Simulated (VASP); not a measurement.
# Band-edge properties of SbP (Pm-3m), part 2 of 3

Aim: the gap of SbP, the masses at its band edges and their response to strain. The cell is generated by rule, not measured, and may not be a known phase.

VASP 6.6.1, plane waves and PAW; the level of theory is named at each step.

Still holding for the runs below: The k-mesh is coarse for a metal.

So far. Step 3 (Bands on a dense mesh): At 6.4 GPa the cell is away from the equilibrium volume of this level: left free, it would expand.

The structure was built from a prototype and need not be the compound's stable phase.

## 4. Bands with spin-orbit coupling

This step: PBEsol, spin-orbit coupling; plane waves and PAW (Sb, P); invented cell (VASP 6.6.1).

Spin-orbit coupling can split and shift the band edges, more so for heavy elements, so the bands are solved again with spinors.

The input, INCAR:

```
SYSTEM = SbP
PREC = Accurate
ENCUT = 400
EDIFF = 1E-06
NELM = 100
ISMEAR = 0
SIGMA = 0.02
LREAL = .FALSE.
ALGO = Normal
GGA = PS
LNONCOLLINEAR = .TRUE.
MAGMOM = 0 0 0 0 0 0
NBANDS = 22
GGA_COMPAT = .FALSE.
LASPH = .TRUE.
LSORBIT = .TRUE.
LORBIT = 11
LWAVE = .FALSE.
LCHARG = .FALSE.
KPAR = 4
ISIF = 2
```

The input, POSCAR:

```
SbP
1.0
    3.3342000000      0.0000000000      0.0000000000
    0.0000000000      3.3342000000      0.0000000000
    0.0000000000      0.0000000000      3.3342000000
Sb P
1 1
Direct
    0.0000000000      0.0000000000      0.0000000000
    0.5000000000      0.5000000000      0.5000000000
```

The input, KPOINTS:

```
Automatic mesh
0
Gamma
8 8 8
0 0 0
```

The input, KPOINTS_OPT:

```
Line mode
16
Line-mode
Reciprocal
  0.00000000   0.00000000   0.00000000 GAMMA
  0.00000000   0.50000000   0.00000000 X

  0.00000000   0.50000000   0.00000000 X
  0.50000000   0.50000000   0.00000000 M

  0.50000000   0.50000000   0.00000000 M
  0.00000000   0.00000000   0.00000000 GAMMA

  0.00000000   0.00000000   0.00000000 GAMMA
  0.50000000   0.50000000   0.50000000 R

  0.50000000   0.50000000   0.50000000 R
  0.00000000   0.50000000   0.00000000 X

  0.50000000   0.50000000   0.00000000 M
  0.50000000   0.50000000   0.50000000 R
```

The projector-augmented-wave data sets are Sb and P (PBE family, release 64).

Run with:

```
> mpirun -np 4 vasp_ncl
```

The log of the run:

```text
[... set-up lines as in an earlier step ...]
 entering main loop
       N       E                     dE             d eps       ncg     rms          rms(c)
DAV:   1     0.263697869924E+02    0.26370E+02   -0.30990E+03  1540   0.599E+02
DAV:   2    -0.798214965747E+01   -0.34352E+02   -0.32779E+02  2020   0.122E+02
DAV:   3    -0.964476850932E+01   -0.16626E+01   -0.16356E+01  1938   0.267E+01
DAV:   4    -0.965912998534E+01   -0.14361E-01   -0.14353E-01  1792   0.300E+00
DAV:   5    -0.965929147276E+01   -0.16149E-03   -0.16149E-03  1912   0.321E-01    0.441E+00
DAV:   6    -0.954864017269E+01    0.11065E+00   -0.14623E-01  1672   0.234E+00    0.264E+00
DAV:   7    -0.954312937023E+01    0.55108E-02   -0.35806E-02  1888   0.101E+00    0.115E+00
DAV:   8    -0.954120934268E+01    0.19200E-02   -0.17148E-03  1714   0.272E-01    0.581E-01
DAV:   9    -0.954091645295E+01    0.29289E-03   -0.47291E-04  1780   0.133E-01    0.543E-02
DAV:  10    -0.954088734700E+01    0.29106E-04   -0.74193E-05  1702   0.567E-02    0.233E-02
DAV:  11    -0.954088603689E+01    0.13101E-05   -0.10714E-05  1666   0.238E-02    0.418E-03
DAV:  12    -0.954088603015E+01    0.67485E-08   -0.83915E-07  1420   0.700E-03
   1 F= -.95408860E+01 E0= -.95403650E+01  d E =-.104209E-02  mag=    -0.0000     0.0000     0.0000
 Start KPOINTS_OPT (optional k-point list driver)
k-point batch [1-35\96]
       N       E                     dE             ncg
DAV:   1     0.296738935344E+04   -0.39174E+04     1540
DAV:   2     0.172092206631E+04   -0.12465E+04     2044
DAV:   3     0.165242671506E+04   -0.68495E+02     1954
DAV:   4     0.165188740730E+04   -0.53931E+00     1848
DAV:   5     0.165188165732E+04   -0.57500E-02     1896
DAV:   6     0.165188156283E+04   -0.94493E-04     1826
DAV:   7     0.165188156104E+04   -0.17882E-05     1798
DAV:   8     0.165188156093E+04   -0.10722E-06     1240
[...]
k-point batch [71-96\96]
       N       E                     dE             ncg
DAV:   1     0.551241026916E+04   -0.65916E+04     1144
DAV:   2     0.468228004897E+04   -0.83013E+03     1460
DAV:   3     0.463655607609E+04   -0.45724E+02     1458
DAV:   4     0.463622567674E+04   -0.33040E+00     1332
DAV:   5     0.463622211648E+04   -0.35603E-02     1380
DAV:   6     0.463622205829E+04   -0.58192E-04     1326
DAV:   7     0.463622205726E+04   -0.10295E-05     1200
DAV:   8     0.463622205718E+04   -0.75309E-07      888
```

It took 74 s on 4 MPI ranks of AMD EPYC 7571, shared host; peak memory 0.82 GiB; 4.3 min of CPU time.

From OUTCAR (step 4):

```text
The static configuration has the point symmetry O_h .

 Found     35 irreducible k-points:

   k-points           NKPTS =     35   k-points in BZ     NKDIM =     35   number of bands    NBANDS=     22

   NELECT =      10.0000    total number of electrons

 E-fermi :  10.1632

 k-point     1 :       0.0000    0.0000    0.0000
  band No.  band energies     occupation
    ...
      6       7.5699      1.00000
      7       7.9127      1.00000
      8       7.9127      1.00000
      9       7.9127      1.00000
     10       7.9127      1.00000
     11      13.0354      0.00000
     12      13.0354      0.00000
     13      13.0354      0.00000
     14      13.0354      0.00000
     15      16.8270      0.00000
    ...

 k-point     2 :       0.1250    0.0000    0.0000
  band No.  band energies     occupation
    ...
      6       7.8231      1.00000
      7       8.1176      1.00000
      8       8.1176      1.00000
      9       8.1602      1.00000
     10       8.1602      1.00000
     11      13.2104      0.00000
     12      13.2104      0.00000
     13      14.2546      0.00000
     14      14.2546      0.00000
     15      16.0945      0.00000
    ...

  Total        1.4375717      1.4375717      1.4375717      0.0000000      0.0000000     -0.0000000
  in kB       62.1391265     62.1391265     62.1391265      0.0000000      0.0000000     -0.0000000
  external PRESSURE =      62.1391265 kB  Pullay stress =       0.0000000 kB

  FREE ENERGIE OF THE ION-ELECTRON SYSTEM (eV)
  ---------------------------------------------------
  free  energy   TOTEN  =        -9.5408860301 eV

  energy  without entropy=       -9.5398439422  energy(sigma->0) =       -9.54036499

 Spin-Orbit-Coupling matrix elements
 Ion:    1  E_soc:     -0.1167198
 Ion:    2  E_soc:     -0.0012672

 total charge
# of ion       s       p       d       tot
------------------------------------------
    1        1.249   1.031   0.078   2.358
    2        1.120   1.276   0.000   2.397
--------------------------------------------------
tot          2.369   2.308   0.078   4.755

 magnetization (x)
# of ion       s       p       d       tot
------------------------------------------
    1        0.000  -0.000  -0.000   0.000
    2       -0.000   0.000   0.000   0.000
--------------------------------------------------
tot          0.000   0.000  -0.000   0.000

 magnetization (y)
# of ion       s       p       d       tot
------------------------------------------
    1        0.000   0.000   0.000   0.000
    2       -0.000   0.000   0.000   0.000
--------------------------------------------------
tot          0.000   0.000   0.000   0.000

 magnetization (z)
# of ion       s       p       d       tot
------------------------------------------
    1       -0.000  -0.000  -0.000  -0.000
    2        0.000   0.000   0.000   0.000
--------------------------------------------------
tot         -0.000   0.000  -0.000  -0.000

[... 8 parts as in an earlier step ...]

[... 5 further parts left out ...]
```

LASPH is on here and off in scalar runs of this session, so a comparison with those holds both changes.

Numbers from this step:

| Item | Value |
| --- | --- |
| SCF cycles | 12 |
| bands | 22 |
| irreducible k-points | 35 |
| free energy (TOTEN) | -9.541 eV |
| energy at zero smearing | -9.540 eV |
| Fermi energy | 10.16 eV |
| pressure | 6.214 GPa |

The spin moment in the PAW sphere vanishes on all atoms.

On-site spin-orbit energy by atom:

```csv
atom,on-site spin-orbit energy (eV)
Sb1,-0.117
P2,-0.001
```

The electronic bands at the labelled points (eV, zero at the Fermi level; # counts the bands kept):

```csv
point,#5,#6,#7,#8,#9,#10,#11,#12
Γ,-2.59,-2.59,-2.25,-2.25,-2.25,-2.25,2.87,2.87
0.47 of the way,-1.82,-1.82,-1.55,-1.55,-1.50,-1.50,3.48,3.48
X,0.18,0.18,0.23,0.23,0.32,0.32,1.20,1.20
0.53 of the way,-4.47,-4.47,-3.84,-3.84,0.60,0.60,2.62,2.62
M,-7.06,-7.06,-6.88,-6.88,1.00,1.00,3.90,3.90
0.47 of the way,-5.56,-5.56,-0.68,-0.68,-0.54,-0.54,1.41,1.41
Γ,-2.59,-2.59,-2.25,-2.25,-2.25,-2.25,2.87,2.87
0.53 of the way,-4.68,-4.68,-4.48,-4.48,-1.11,-1.11,1.38,1.38
R,-3.82,-3.82,-3.61,-3.61,-3.59,-3.59,-3.59,-3.59
0.53 of the way,-4.03,-4.03,-3.11,-3.11,-2.10,-2.10,-1.41,-1.41
X,0.18,0.18,0.23,0.23,0.32,0.32,1.20,1.20
jump to M,-7.06,-7.06,-6.88,-6.88,1.00,1.00,3.90,3.90
0.47 of the way,-6.29,-6.29,-6.11,-6.11,-1.42,-1.42,0.07,0.07
R,-3.82,-3.82,-3.61,-3.61,-3.59,-3.59,-3.59,-3.59
```

Of the projections kept (Sb, P), the largest for each band there; the rest of the weight can lie on other orbitals:

```csv
point,#5,#6,#7,#8,#9,#10,#11,#12
Γ,P 0.55,P 0.55,P 0.61,P 0.61,P 0.61,P 0.61,Sb 1.00,Sb 1.00
X,P 0.93,P 0.93,P 0.93,P 0.93,Sb 0.57,Sb 0.57,P 0.55,P 0.55
M,Sb 0.56,Sb 0.56,Sb 0.53,Sb 0.53,P 1.00,P 1.00,Sb 0.90,Sb 0.90
Γ,P 0.55,P 0.55,P 0.61,P 0.61,P 0.61,P 0.61,Sb 1.00,Sb 1.00
R,Sb 1.00,Sb 1.00,P 0.91,P 0.91,P 0.90,P 0.90,P 0.90,P 0.90
X,P 0.93,P 0.93,P 0.93,P 0.93,Sb 0.57,Sb 0.57,P 0.55,P 0.55
```

## 5. Orbitals for bands with HSE06

This step: PBE; plane waves and PAW (Sb, P); invented cell (VASP 6.6.1).

The hybrid starts from PBE orbitals, which saves many expensive cycles.

The input, INCAR:

```
SYSTEM = SbP
PREC = Accurate
ENCUT = 400
EDIFF = 1E-05
NELM = 100
ISMEAR = 0
SIGMA = 0.02
LREAL = .FALSE.
ALGO = Normal
GGA = PE
NBANDS = 11
LORBIT = 11
LWAVE = .TRUE.
LCHARG = .FALSE.
KPAR = 4
```

POSCAR is that of step 4.

The input, KPOINTS:

```
Automatic mesh
0
Gamma
4 4 4
0 0 0
```

Run with:

```
> mpirun -np 4 vasp_std
```

The log of the run:

```text
[banner, memory and clock lines left out]
running    4 mpi-ranks, on    1 nodes
 distrk:  each k-point on    1 cores,    4 groups
 distr:  one band on    1 cores,    1 groups

 POSCAR found type information on POSCAR SbP
 POSCAR found :  2 types and       2 ions
 LDA part: xc-table for (Slater+PW92), standard interpolation
 POSCAR, INCAR and KPOINTS ok, starting setup
 FFT: planning ... GRIDC
 FFT: planning ... GRID_SOFT
 FFT: planning ... GRID
 WAVECAR not read
 entering main loop
       N       E                     dE             d eps       ncg     rms          rms(c)
DAV:   1     0.216935200272E+02    0.21694E+02   -0.32871E+03   220   0.578E+02
DAV:   2    -0.730788492030E+01   -0.29001E+02   -0.28449E+02   283   0.107E+02
DAV:   3    -0.839020383921E+01   -0.10823E+01   -0.10543E+01   285   0.204E+01
DAV:   4    -0.839756139490E+01   -0.73576E-02   -0.73565E-02   252   0.209E+00
DAV:   5    -0.839761227968E+01   -0.50885E-04   -0.50885E-04   262   0.170E-01    0.430E+00
DAV:   6    -0.829585092413E+01    0.10176E+00   -0.39577E-01   238   0.239E+00    0.261E+00
DAV:   7    -0.829514142414E+01    0.70950E-03   -0.16569E-02   241   0.802E-01    0.129E+00
DAV:   8    -0.829427153055E+01    0.86989E-03   -0.19182E-03   235   0.273E-01    0.735E-02
DAV:   9    -0.829425979707E+01    0.11733E-04   -0.15483E-04   247   0.665E-02    0.399E-02
DAV:  10    -0.829427359721E+01   -0.13800E-04   -0.77167E-05   250   0.420E-02    0.956E-03
DAV:  11    -0.829426970059E+01    0.38966E-05   -0.16076E-05   134   0.190E-02
   1 F= -.82942697E+01 E0= -.82937408E+01  d E =-.105786E-02
 writing wavefunctions
```

The job ended after 5 s (4 MPI ranks; peak memory 0.4 GiB).

Parts of OUTCAR (step 5):

```text
   k-points           NKPTS =     10   k-points in BZ     NKDIM =     10   number of bands    NBANDS=     11

   NELECT =      10.0000    total number of electrons

 E-fermi :  10.3917

 k-point     1 :       0.0000    0.0000    0.0000
  band No.  band energies     occupation
      1      -4.6850      2.00000
      2       5.7124      2.00000
      3       7.8985      2.00000
      4       7.8985      2.00000
      5       7.8985      2.00000
      6      13.1837      0.00000
      7      13.1837      0.00000
      8      17.5456      0.00000
      9      17.5456      0.00000
     10      17.5456      0.00000
    ...

  Total        3.1633583      3.1633583      3.1633583     -0.0000000     -0.0000000      0.0000000
  in kB      136.7363658    136.7363658    136.7363658     -0.0000000     -0.0000000      0.0000000
  external PRESSURE =     136.7363658 kB  Pullay stress =       0.0000000 kB

  FREE ENERGIE OF THE ION-ELECTRON SYSTEM (eV)
  ---------------------------------------------------
  free  energy   TOTEN  =        -8.2942697006 eV

  energy  without entropy=       -8.2932118451  energy(sigma->0) =       -8.29374077

[... 7 parts as in an earlier step ...]

[... 10 further parts left out ...]
```

Numbers from this step:

| Item | Value |
| --- | --- |
| SCF cycles | 11 |
| bands | 11 |
| irreducible k-points | 10 |
| free energy (TOTEN) | -8.294 eV |
| energy at zero smearing | -8.294 eV |
| Fermi energy | 10.39 eV |
| pressure | 13.67 GPa |

The run ends at a pressure of 13.67 GPa.

(Part 2 of 3 ends here.)

[Lines on the potential files, build, host, timing and source positions are cut from VASP's logs without a mark.]

[Logs are printed without paths, hosts, clocks, repeated set-up lines and the standing remarks that a program may print on its own settings, such as how far it seeks lower states.]

[Hosts, paths, dates, database ids (printed as entryN), source tags and the programs' standing remarks are cut or masked in the printed files.]

[In band tables of VASP the shares of atoms and orbitals are scaled to a sum of 1 inside the atoms' spheres.]
